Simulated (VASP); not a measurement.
# A VASP 6.6.1 single-point calculation on KCaCl3

INCAR

```
ISIF = 2
GGA = PE
LCHARG = .FALSE.
ALGO = Damped
ISYM = 1
LREAL = .FALSE.
TIME = 0.2
LWAVE = .FALSE.
IBRION = -1
ISMEAR = -1
NBANDS = 28
NELM = 74
NSW = 0
PREC = Accurate
LASPH = .TRUE.
SIGMA = 0.02
ENCUT = 520
EDIFF = 1E-8
```

KPOINTS

```
KPOINTS created by Atomic Simulation Environment
0
Gamma
6 6 6
0 0 0
```

POSCAR

```
K  Ca Cl
 1.0000000000000000
     5.3493227444663782    0.0000000000000000   -0.0000000000000000
     0.0000000000000000    5.3493227444663782    0.0000000000000000
    -0.0000000000000000    0.0000000000000000    5.3493227444663782
 K   Ca  Cl
   1   1   3
Cartesian
  0.0000000000000000  0.0000000000000000 -0.0000000000000000
  2.6746613722331887  2.6746613722331887  2.6746613722331887
  2.6746613722331887  2.6746613722331887 -0.0000000000000000
  2.6746613722331887  0.0000000000000000  2.6746613722331887
  0.0000000000000000  2.6746613722331887  2.6746613722331887
```

The recommended PBE PAW datasets give the neutral cell 40 valence electrons.

Command

```
mpirun -np 1 vasp_std
```

How does this run end, and what does it give?

It didn't converge.

OSZICAR

```
N       E                     dE             d eps       ncg     rms           ort
DAV:   1     0.508292690183E+03    0.50829E+03   -0.17691E+04   560   0.132E+03
DAV:   2     0.103070362698E+03   -0.40522E+03   -0.39180E+03   560   0.397E+02
DAV:   3     0.123501344780E+02   -0.90720E+02   -0.87653E+02   560   0.169E+02
DAV:   4    -0.106680360196E+02   -0.23018E+02   -0.22695E+02   560   0.905E+01
DAV:   5    -0.173442393009E+02   -0.66762E+01   -0.66097E+01   560   0.399E+01
SDA:   6    -0.167933557889E+02    0.55088E+00   -0.11339E+01   560   0.567E+01   0.000E+00
DMP:   7    -0.177771565234E+02   -0.98380E+00   -0.10550E+01   560   0.311E+01   0.416E+01
DMP:   8    -0.186108450624E+02   -0.83369E+00   -0.56401E+00   560   0.125E+01   0.303E+01
DMP:   9    -0.190252094679E+02   -0.41436E+00   -0.23423E+00   560   0.510E+00   0.127E+01
DMP:  10    -0.191921894630E+02   -0.16698E+00   -0.10769E+00   560   0.306E+00   0.448E+00
...
DMP:  66    -0.195015706701E+02   -0.91645E-04   -0.89809E-04   560   0.212E-03   0.457E-03
DMP:  67    -0.195016603363E+02   -0.89666E-04   -0.87844E-04   560   0.207E-03   0.447E-03
DMP:  68    -0.195017480434E+02   -0.87707E-04   -0.85964E-04   560   0.203E-03   0.437E-03
DMP:  69    -0.195018338762E+02   -0.85833E-04   -0.84112E-04   560   0.198E-03   0.428E-03
DMP:  70    -0.195019178624E+02   -0.83986E-04   -0.82427E-04   560   0.195E-03   0.419E-03
DMP:  71    -0.195020001680E+02   -0.82306E-04   -0.80984E-04   560   0.192E-03   0.410E-03
DMP:  72    -0.195020810346E+02   -0.80867E-04   -0.79634E-04   560   0.189E-03   0.403E-03
DMP:  73    -0.195021605549E+02   -0.79520E-04   -0.78356E-04   560   0.186E-03   0.396E-03
DMP:  74    -0.195022388007E+02   -0.78246E-04   -0.77126E-04   560   0.183E-03   0.390E-03
   1 F= -.19502239E+02 E0= -.19502239E+02  d E =-.160174E-12
```

Standard output (part)

```
POSCAR found type information on POSCAR K CaCl
 POSCAR found :  3 types and       5 ions
 LDA part: xc-table for (Slater+PW92), standard interpolation
 POSCAR, INCAR and KPOINTS ok, starting setup
 WAVECAR not read
 entering main loop
 final diagonalization occupied
|     The electronic self-consistency was not achieved in the given           |
|     number of steps (NELM). The forces and other quantities evaluated       |
|     might not be reliable so examine the results carefully. If you find     |
|     spurious results, we suggest increasing NELM, if you were close to      |
|     convergence or switching to a different ALGO or adjusting the           |
|     density mixing parameters otherwise.                                    |
```

Time and hardware: the VASP run behind this (5 atoms in its input) lasted 3.9 min of wall time on one MPI rank of Intel Xeon Platinum 8488C. The host was shared with other jobs.
